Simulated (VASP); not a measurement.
These are PBE GGA, VASP's PBE PAW potentials (set 64) (plane waves; VASP) values and carry that method's errors.

The input files of a VASP run:

**INCAR**
```
! general
SYSTEM   =  Cu3N
PREC     =  Accurate
ENCUT    =  500
LREAL    =  .FALSE.   ! projection in real space or not
LASPH    =  .TRUE.

! electronic loop
EDIFF    =  1E-6   ! SCF stop (eV)
NELM     =  100
ALGO     =  Normal   ! blocked Davidson
LMAXMIX  =  4

! smearing
ISMEAR   =  0   ! Gaussian
SIGMA    =  0.05   ! width (eV)

! functional
GGA      =  PE

! output
LWAVE    =  .FALSE.
LCHARG   =  .TRUE.
```

KPOINTS:
```
Automatic mesh
0
gamma
  5 5 5
```

### POSCAR
```
Cu3N
1.0
  3.8307270744   0.0000000000   0.0000000000
  0.0000000000   3.8307270744   0.0000000000
  0.0000000000   0.0000000000   3.8307270744
N Cu
1 3
Cartesian
  0.0000000000   0.0000000000   0.0000000000
  1.9153635372   0.0000000000   0.0000000000
  0.0000000000   0.0000000000   1.9153635372
  0.0000000000   1.9153635372   0.0000000000
```

POTCAR, in this order: N Cu (PBE.64 set). Program: vasp_std.

Output

File OSZICAR:
```
       N       E                     dE             d eps       ncg     rms          rms(c)
DAV:   1     0.281396708083E+03    0.28140E+03   -0.17108E+04   460   0.252E+03
DAV:   2     0.107796024419E+02   -0.27062E+03   -0.26395E+03   460   0.401E+02
DAV:   3    -0.218296161048E+02   -0.32609E+02   -0.31846E+02   682   0.169E+02
DAV:   4    -0.229723167290E+02   -0.11427E+01   -0.11409E+01   654   0.346E+01
DAV:   5    -0.229818447227E+02   -0.95280E-02   -0.95261E-02   691   0.311E+00    0.155E+01
DAV:   6    -0.206913714581E+02    0.22905E+01   -0.50437E+01   616   0.153E+02    0.100E+01
DAV:   7    -0.183934003532E+02    0.22980E+01   -0.10972E+01   530   0.847E+01    0.271E+00
DAV:   8    -0.184317905303E+02   -0.38390E-01   -0.93382E-01   625   0.746E+00    0.147E+00
DAV:   9    -0.184063948118E+02    0.25396E-01   -0.49841E-02   648   0.321E+00    0.349E-01
DAV:  10    -0.184050879834E+02    0.13068E-02   -0.15089E-02   608   0.212E+00    0.154E-01
DAV:  11    -0.184048526003E+02    0.23538E-03   -0.36202E-03   730   0.907E-01    0.668E-02
DAV:  12    -0.184047387045E+02    0.11390E-03   -0.88110E-04   763   0.311E-01    0.235E-02
DAV:  13    -0.184047366936E+02    0.20109E-05   -0.69944E-05   665   0.111E-01    0.795E-03
DAV:  14    -0.184047371642E+02   -0.47064E-06   -0.61686E-06   478   0.208E-02
   1 F= -.18404737E+02 E0= -.18404737E+02  d E =-.942715E-16
```

### OUTCAR
```
------------------------ aborting loop because EDIFF is reached ----------------------------------------
  FORCE on cell =-STRESS in cart. coord.  units (eV):
  Direction    XX          YY          ZZ          XY          YZ          ZX
  --------------------------------------------------------------------------------------
  Total       -0.0090186     -0.0090186     -0.0090186      0.0000000      0.0000000     -0.0000000
  in kB       -0.2570420     -0.2570420     -0.2570420      0.0000000      0.0000000     -0.0000000
  external PRESSURE =      -0.2570420 kB  Pullay stress =       0.0000000 kB
  volume of cell :       56.21
      direct lattice vectors                 reciprocal lattice vectors
     3.830727074  0.000000000  0.000000000     0.261047049  0.000000000  0.000000000
     0.000000000  3.830727074  0.000000000     0.000000000  0.261047049  0.000000000
     0.000000000  0.000000000  3.830727074     0.000000000  0.000000000  0.261047049
  FREE ENERGIE OF THE ION-ELECTRON SYSTEM (eV)
  ---------------------------------------------------
  free  energy   TOTEN  =       -18.4047371642 eV

  energy  without entropy=      -18.4047371642  energy(sigma->0) =      -18.40473716
```
(Selected blocks of OUTCAR.)

### OUTCAR
```
 val. band max:        4.4165984285   @ k =   0.4000   0.4000   0.4000

 cond. band min:       5.7222259144   @ k =   0.0000   0.0000   0.0000


 Fermi energy:         4.6962255359

 k-point     1 :       0.0000    0.0000    0.0000
  band No.  band energies     occupation
      1     -11.9336      2.00000
      2      -0.3764      2.00000
      3       0.0818      2.00000
      4       0.0818      2.00000
      5       0.0818      2.00000
      6       0.9868      2.00000
      7       0.9868      2.00000
      8       0.9868      2.00000
      9       1.3869      2.00000
     10       1.3869      2.00000
     11       2.2751      2.00000
     12       2.2751      2.00000
     13       2.4623      2.00000
     14       2.4623      2.00000
     15       2.4623      2.00000
     16       2.9748      2.00000
     17       2.9748      2.00000
     18       2.9748      2.00000
     19       3.0148      2.00000
     20       5.7222      0.00000
     21      10.0070      0.00000
     22      10.0070      0.00000
     23      11.3612      0.00000

 k-point     2 :       0.2000    0.0000    0.0000
  band No.  band energies     occupation
      1     -11.8017      2.00000
      2      -1.1897      2.00000
      3      -0.2457      2.00000
      4      -0.2457      2.00000
      5       0.0620      2.00000
      6       1.0243      2.00000
      7       1.2984      2.00000
      8       1.2984      2.00000
      9       1.4008      2.00000
     10       1.5444      2.00000
     11       2.2778      2.00000
     12       2.4234      2.00000
     13       2.4664      2.00000
     14       2.4664      2.00000
     15       2.5979      2.00000
     16       2.9204      2.00000
     17       2.9749      2.00000
     18       3.0880      2.00000
     19       3.0880      2.00000
     20       6.1051      0.00000
     21       8.7868      0.00000
     22      10.2530      0.00000
     23      11.5381      0.00000

 k-point     3 :       0.4000    0.0000    0.0000
...
```

The structure was generated: Cu3N was put into the ReO3 type (Pm-3m), which need not be its known phase. It was relaxed first, which changed the volume by +26 %.
